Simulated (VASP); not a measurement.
Level of theory: PBEsol GGA, VASP's PBE PAW potentials (set 64) (plane waves; VASP).

VASP ran on this input.

POSCAR:
```
Zn
1.0
  1.2803248910  -2.2175882697   0.0000000000
  1.2803248910   2.2175882697   0.0000000000
  0.0000000000   0.0000000000   4.3910087534
Zn
2
Cartesian
  1.2803248910   0.7391975683   1.0977521884
  1.2803248910  -0.7391975683   3.2932565651
```

**KPOINTS**
```
Automatic mesh
0
gamma
14 14 8
```

### INCAR
```
# general
SYSTEM  = Zn
PREC    = Accurate
ENCUT   = 480
LREAL   = .False.
LASPH   = .True.

# electronic loop
EDIFF   = 1E-7
NELM    = 100
ALGO    = Normal
LMAXMIX = 4

# smearing
ISMEAR  = 1
SIGMA   = 0.1

# functional
GGA     = PS

# ions
IBRION  = 2
NSW     = 40
ISIF    = 3
EDIFFG  = -0.01
PSTRESS = 150

# output
LWAVE   = .False.
LCHARG  = .False.
```

POTCAR, in this order: Zn (PBE.64 set). Program: vasp_std.

Problem. Estimate the energy per atom (σ→0) and band gap (on the k-mesh).

Solution. 
```
Quantity                                                    Result
------------------------  ----------------------------------------
energy per atom (σ→0)                               -1.521 eV/atom
band gap (on the k-mesh)  none (metal, semimetal or under 0.01 eV)
```

OSZICAR:
```
...
DAV:   5    -0.346572743413E+01   -0.67322E-05   -0.67319E-05  4760   0.821E-02    0.651E+00
DAV:   6    -0.307454599370E+01    0.39118E+00   -0.17415E+00  3952   0.319E+01    0.432E+00
DAV:   7    -0.305210581267E+01    0.22440E-01   -0.60374E-02  4912   0.479E+00    0.218E+00
DAV:   8    -0.304202422992E+01    0.10082E-01   -0.20386E-03  5576   0.862E-01    0.583E-02
DAV:   9    -0.304197488601E+01    0.49344E-04   -0.25137E-04  5488   0.241E-01    0.233E-02
DAV:  10    -0.304197706150E+01   -0.21755E-05   -0.17000E-05  4640   0.445E-02    0.333E-03
DAV:  11    -0.304197697157E+01    0.89929E-07   -0.87949E-07  4656   0.129E-02
   1 F= -.70757264E+00 E0= -.70762276E+00  d E =-.707573E+00
```

The compound is Zn in the hcp structure. It was relaxed first under an external pressure of 15 GPa. With PSTRESS set, F and E0 in the last line of OSZICAR include the PV term (they are enthalpies of the two-atom cell), while the energy per atom in the table leaves it out.
